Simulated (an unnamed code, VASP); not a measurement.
## MgWF6 (R-3, 8 atoms in the cell) computed with different codes at matched settings

Self-consistent single point.

```xyz
8
Lattice="2.5697 1.4836 4.6580 -2.5697 1.4836 4.6580 0.0000 -2.9672 4.6580" Properties=species:S:1:pos:R:3 pbc="T T T"
Mg     0.0000     0.0000     6.9870
W      0.0000     0.0000     0.0000
F     -1.0009    -1.2617     8.1314
F      1.0009     1.2617     5.8426
F      1.5932    -0.2360     8.1314
F     -1.5932     0.2360     5.8426
F     -0.5922     1.4977     8.1314
F      0.5922    -1.4977     5.8426
```
Moments meant for the start (each program seeds them in its own way; μB, in the order of the atoms Mg W F F F F F F): 0.0 1.0 0.0 0.0 0.0 0.0 0.0 0.0.

Shared settings, as the unnamed code writes them: kpoints.mp_grid.grid = 5 5 5; scf.occupations.method = fermi_dirac; scf.occupations.width = 0.01 eV. Potentials and cutoffs stand in the table.

```tsv
code	model	pressure (GPa)	largest force (eV/Å)	size of the net moment (μB/atom)	cutoff
VASP	PBEsol, VASP's PBE PAW potentials (set 64)	-10.30	0.161	0.25	400 eV
unnamed code	PBEsol, PAW files made with PBE	-1.45	0.361	0.25	default
```

On the unnamed code's run: spin-orbit coupling is off. With one magnetic atom in the cell only a parallel order is possible.

The spread over the programs that give each value: size of the net moment within 0.00 μB/atom.

The unnamed code's pressure is given at a fixed set of plane waves, as the other plane-wave codes print theirs; with its correction for the finite basis it is -0.74 GPa (the shift shows that the pressure is not fully converged with the cutoff).

On the base mesh (3 3 3) the same programs gave: the unnamed code pressure -1.44 GPa; VASP pressure -10.35 GPa.

VASP's run is marked for a possible Pulay error in its stress at this cutoff; no cutoff test was made, so the gap between the two pressures can't be read as a difference between converged results. The largest forces also differ by more than a factor of two at the same geometry; the potentials and cutoffs differ too, and these runs don't show which of them is the cause or which force is nearer the converged one.

The starting cell comes from a database of computed structures (which also holds hypothetical and non-ambient phases and stackings), without a prior relaxation at this level.

Keys are those of the unnamed code.
